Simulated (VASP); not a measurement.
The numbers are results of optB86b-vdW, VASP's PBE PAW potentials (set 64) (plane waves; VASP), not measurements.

VASP ran on this input.

### POSCAR
```
HgS
1
    0.0000000000     2.9250000000     2.9250000000
    2.9250000000     0.0000000000     2.9250000000
    2.9250000000     2.9250000000     0.0000000000
Hg S
1 1
Direct
  0.0000000000   0.0000000000   0.0000000000
  0.2500000000   0.2500000000   0.2500000000
```

KPOINTS:
```
Regular mesh
0
gamma
 7 7 7
0 0 0
```

### INCAR
```
! general
SYSTEM    =  HgS
PREC      =  Accurate
ENCUT     =  520
LREAL     =  .FALSE.
LASPH     =  .TRUE.

! electronic loop
EDIFF     =  1E-6
NELM      =  100
ALGO      =  Normal
LMAXMIX   =  6

! smearing
ISMEAR    =  0
SIGMA     =  0.05

! functional
GGA       =  MK
LUSE_VDW  =  .TRUE.
AGGAC     =  0.0
PARAM1    =  0.1234
PARAM2    =  1.0

! ions
IBRION    =  2
NSW       =  60
ISIF      =  3
EDIFFG    =  -0.01

! output
LWAVE     =  .FALSE.
LCHARG    =  .FALSE.
```

POTCAR, in this order: Hg S (PBE.64 set). Program: vasp_std.

Output

### OSZICAR
```
       N       E                     dE             d eps       ncg     rms          rms(c)
DAV:   1     0.124528663856E+03    0.12453E+03   -0.90011E+03   520   0.127E+03
DAV:   2     0.420665247585E+01   -0.12032E+03   -0.11282E+03   580   0.289E+02
DAV:   3    -0.796315183541E+00   -0.50030E+01   -0.49806E+01   630   0.622E+01
DAV:   4    -0.834829669606E+00   -0.38514E-01   -0.38508E-01   580   0.563E+00
DAV:   5    -0.835418113158E+00   -0.58844E-03   -0.58844E-03   625   0.685E-01    0.109E+01
DAV:   6    -0.408754063977E+00    0.42666E+00   -0.92262E-01   770   0.151E+01    0.819E+00
DAV:   7    -0.402301482815E+00    0.64526E-02   -0.18340E-01   535   0.361E+00    0.368E+00
DAV:   8    -0.400112170015E+00    0.21893E-02   -0.21983E-02   560   0.224E+00    0.310E-01
DAV:   9    -0.399724164202E+00    0.38801E-03   -0.31938E-03   605   0.984E-01    0.111E-01
DAV:  10    -0.399725698296E+00   -0.15341E-05   -0.25249E-04   560   0.221E-01    0.602E-02
DAV:  11    -0.399729759278E+00   -0.40610E-05   -0.24407E-05   590   0.427E-02    0.599E-02
DAV:  12    -0.399735025042E+00   -0.52658E-05   -0.11936E-05   540   0.239E-02    0.303E-02
DAV:  13    -0.399740234259E+00   -0.52092E-05   -0.11313E-05   520   0.421E-02    0.294E-02
DAV:  14    -0.399739973571E+00    0.26069E-06   -0.99888E-07   340   0.850E-03
   1 F= -.39973997E+00 E0= -.39962754E+00  d E =-.399740E+00
       N       E                     dE             d eps       ncg     rms          rms(c)
DAV:   1    -0.116766835260E+01   -0.76793E+00   -0.16068E+01   530   0.534E+01    0.818E+00
DAV:   2    -0.512067949875E+00    0.65560E+00   -0.14935E+00   545   0.185E+01    0.312E+00
DAV:   3    -0.432475153444E+00    0.79593E-01   -0.19143E-01   550   0.509E+00    0.295E+00
DAV:   4    -0.421297611627E+00    0.11178E-01   -0.15627E-02   540   0.109E+00    0.697E-01
DAV:   5    -0.420142633115E+00    0.11550E-02   -0.29854E-03   625   0.836E-01    0.103E-01
DAV:   6    -0.420190635244E+00   -0.48002E-04   -0.46460E-04   520   0.228E-01    0.779E-02
DAV:   7    -0.420201156908E+00   -0.10522E-04   -0.79219E-06   585   0.259E-02    0.363E-02
DAV:   8    -0.420200992230E+00    0.16468E-06   -0.60874E-06   520   0.368E-02
   2 F= -.42020099E+00 E0= -.42008856E+00  d E =-.204610E-01
       N       E                     dE             d eps       ncg     rms          rms(c)
DAV:   1    -0.486918437323E+00   -0.66717E-01   -0.13013E+00   530   0.148E+01    0.186E+00
DAV:   2    -0.429903724089E+00    0.57015E-01   -0.13758E-01   550   0.594E+00    0.680E-01
DAV:   3    -0.424159935870E+00    0.57438E-02   -0.19360E-02   545   0.153E+00    0.647E-01
DAV:   4    -0.423774522401E+00    0.38541E-03   -0.12063E-03   535   0.424E-01    0.871E-02
DAV:   5    -0.423706543999E+00    0.67978E-04   -0.40766E-04   640   0.325E-01    0.590E-02
DAV:   6    -0.423709631113E+00   -0.30871E-05   -0.44503E-05   565   0.888E-02    0.203E-02
DAV:   7    -0.423710166833E+00   -0.53572E-06   -0.42311E-07   330   0.786E-03
   3 F= -.42371017E+00 E0= -.42359773E+00  d E =-.239702E-01
```

OUTCAR:
```
------------------------ aborting loop because EDIFF is reached ----------------------------------------
  FORCE on cell =-STRESS in cart. coord.  units (eV):
  Direction    XX          YY          ZZ          XY          YZ          ZX
  --------------------------------------------------------------------------------------
  Total        0.0121459      0.0121459      0.0121459      0.0000000      0.0000000      0.0000000
  in kB        0.3698298      0.3698298      0.3698298      0.0000000      0.0000000      0.0000000
  external PRESSURE =       0.3698298 kB  Pullay stress =       0.0000000 kB
  volume of cell :       52.62
      direct lattice vectors                 reciprocal lattice vectors
     0.000000000  2.974192280  2.974192280    -0.168112870  0.168112870  0.168112870
     2.974192280 -0.000000000  2.974192280     0.168112870 -0.168112870  0.168112870
     2.974192280  2.974192280  0.000000000     0.168112870  0.168112870 -0.168112870
  FREE ENERGIE OF THE ION-ELECTRON SYSTEM (eV)
  ---------------------------------------------------
  free  energy   TOTEN  =        -0.4237101668 eV

  energy  without entropy=       -0.4234852942  energy(sigma->0) =       -0.42359773

 reached required accuracy - stopping structural energy minimisation
```
(Selected blocks of OUTCAR.)

CONTCAR:
```
HgS
   1.00000000000000
     0.0000000000000000    2.9741922797500209    2.9741922797500209
     2.9741922797500209   -0.0000000000000000    2.9741922797500209
     2.9741922797500209    2.9741922797500209    0.0000000000000000
  Hg              S
     1     1
Direct
     0.0000000000000000    0.0000000000000000    0.0000000000000000
     0.2500000000000000    0.2500000000000000    0.2500000000000000
```

Energy and stress use the plane-wave basis of the starting cell.

The compound is HgS in the zinc blende structure, metacinnabar; cinnabar is the stable form. This run relaxes it. Symmetry was kept, so distortions that lower it aren't found.
